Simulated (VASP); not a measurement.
A cell of Cr (bcc, AFM order) near equilibrium:

```xyz
2
Lattice="2.8573 0.0000 0.0000 0.0000 2.8573 0.0000 0.0000 0.0000 2.8573" Properties=species:S:1:pos:R:3 pbc="T T T"
Cr     0.0000     0.0000     0.0000
Cr     1.4287     1.4287     1.4287
```
Starting moments (μB, in the order of the record's atoms Cr Cr): 1.0 -1.0.

Computed with PBE GGA, VASP's PBE PAW potentials (set 64) (plane waves; VASP).

```
run               ΔE (meV/atom)   σxx   σyy   σzz  largest shear component, with its sign (GPa)  largest force (eV/Å)
----------------  -------------  ----  ----  ----  --------------------------------------------  --------------------
as it is                    0.0  1.25  1.25  1.25                                          0.00                 0.000
after one change            1.0  1.60  3.50  1.60                                          0.00                 0.000
```
Stress is in GPa, positive when the cell is compressed.

Question: Name the change that produced these shifts.
A) uniaxial strain of +4.0 % along z
B) biaxial strain of +2.0 % in the xy plane
C) uniaxial strain of +3.0 % along x
D) uniaxial strain of -0.5 % along y

Answer: D, uniaxial strain of -0.5 % along y

The compound is Cr in the bcc, AFM order structure. The spin order is the one that the start imposed; others were not tried in this run.
